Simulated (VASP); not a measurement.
A run of VASP 6.6.1 is set up as follows.

Contents of INCAR:

```
SYSTEM = Be27Cl
  PREC = Accurate
  ENCUT = 520
  EDIFF = 1E-6
  ISMEAR = 0
  SIGMA = 0.15
  LREAL = Auto
  LASPH = .True.
  NELM = 80
  ALGO = Fast
  ISIF = 2
  LWAVE = .False.
  LCHARG = .True.
  GGA = PE
  IVDW = 12
  LELF = .True.
  LVHAR = .True.
  NBANDS = 50
```

The input KPOINTS:

```
regular mesh
0
Gamma
  4 4 1
  0 0 0
```

File POSCAR:

```
Be27Cl
1.0
    6.8700000000      0.0000000000      0.0000000000
    3.4350000000      5.9495950000      0.0000000000
    0.0000000000      0.0000000000     16.5884300000
Be Cl
27 1
Direct
    0.0000000000      0.0000000000      0.0602829804
    0.3333333333      0.0000000000      0.0602829804
    0.6666666667      0.0000000000      0.0602829804
    0.0000000280      0.3333332773      0.0602829804
    0.3333333613      0.3333332773      0.0602829804
    0.6666666947      0.3333332773      0.0602829804
   -0.0000000280      0.6666667227      0.0602829804
    0.3333333053      0.6666667227      0.0602829804
    0.6666666387      0.6666667227      0.0602829804
   -0.1185220417      0.2125779990      0.1693847459
    0.2371231507      0.2132701470      0.1701563077
    0.5455799895      0.2372042131      0.1692749103
   -0.1192635939      0.5731539710      0.1720606471
    0.2105269661      0.5450823123      0.1720181476
    0.5694556180      0.5490809038      0.1672107005
   -0.0967083074      0.8813904140      0.1660771393
    0.2134506336      0.9038035362      0.1666185408
    0.5482029590      0.8837754503      0.1661168055
   -0.0008268795     -0.0047942759      0.2757957806
    0.3402444862     -0.0179966872      0.2736191430
    0.6704280657     -0.0049050398      0.2725257906
   -0.0111366894      0.3352623162      0.2789353785
    0.3426959470      0.3340439139      0.2822462403
    0.6655124848      0.3341197174      0.2765741544
   -0.0063337847      0.6782690250      0.2777094035
    0.3343099488      0.6684517181      0.2731766659
    0.6586132806      0.6699632496      0.2760791106
    0.1533461531      0.3524349136      0.3831018969
```

Potentials or basis: VASP PAW PBE potentials, release 64 (Be, Cl).

Command:

```bash
$ cat potpaw_PBE.64/Be/POTCAR potpaw_PBE.64/Cl/POTCAR > POTCAR
$ mpirun -np 1 vasp_std > vasp.out
```

Task: Predict the largest force.

Result: 0.286 eV/Å.

Task: Predict the dispersion energy per atom.

Result: -0.224 eV.

Forces on the atoms (eV/Å):
```
Be   0.153  0.143 -0.195
Be  -0.032  0.134  0.038
Be  -0.098  0.104  0.053
Be  -0.165  0.033  0.095
Be   0.071  0.013  0.084
Be   0.048  0.001 -0.247
Be  -0.006 -0.177  0.060
Be  -0.213 -0.137  0.117
Be   0.190 -0.161 -0.086
Be   0.011  0.008 -0.001
Be  -0.006  0.008  0.004
Be   0.002 -0.007  0.001
Be   0.001 -0.012 -0.002
Be   0.013  0.005 -0.001
Be  -0.007  0.006  0.000
Be  -0.006  0.006  0.003
Be   0.002 -0.011  0.000
Be   0.010  0.003  0.000
Be   0.005  0.003  0.009
Be   0.004  0.009  0.010
Be   0.001  0.004  0.007
Be   0.015 -0.001  0.011
Be  -0.009 -0.001  0.013
Be   0.003  0.001  0.009
Be   0.003 -0.001  0.012
Be   0.004  0.001  0.005
Be   0.003  0.001  0.007
Cl   0.003  0.027 -0.004
```

Caveat: an odd number of electrons without spin polarisation forces a metal; a magnetic or distorted state may lie lower.

Cost: the PBE+D3(BJ) single point behind this (28 atoms in its input) took 15 min on one MPI rank of Intel Xeon Platinum 8259CL (Skylake/Cascade Lake). The host was shared with other jobs.
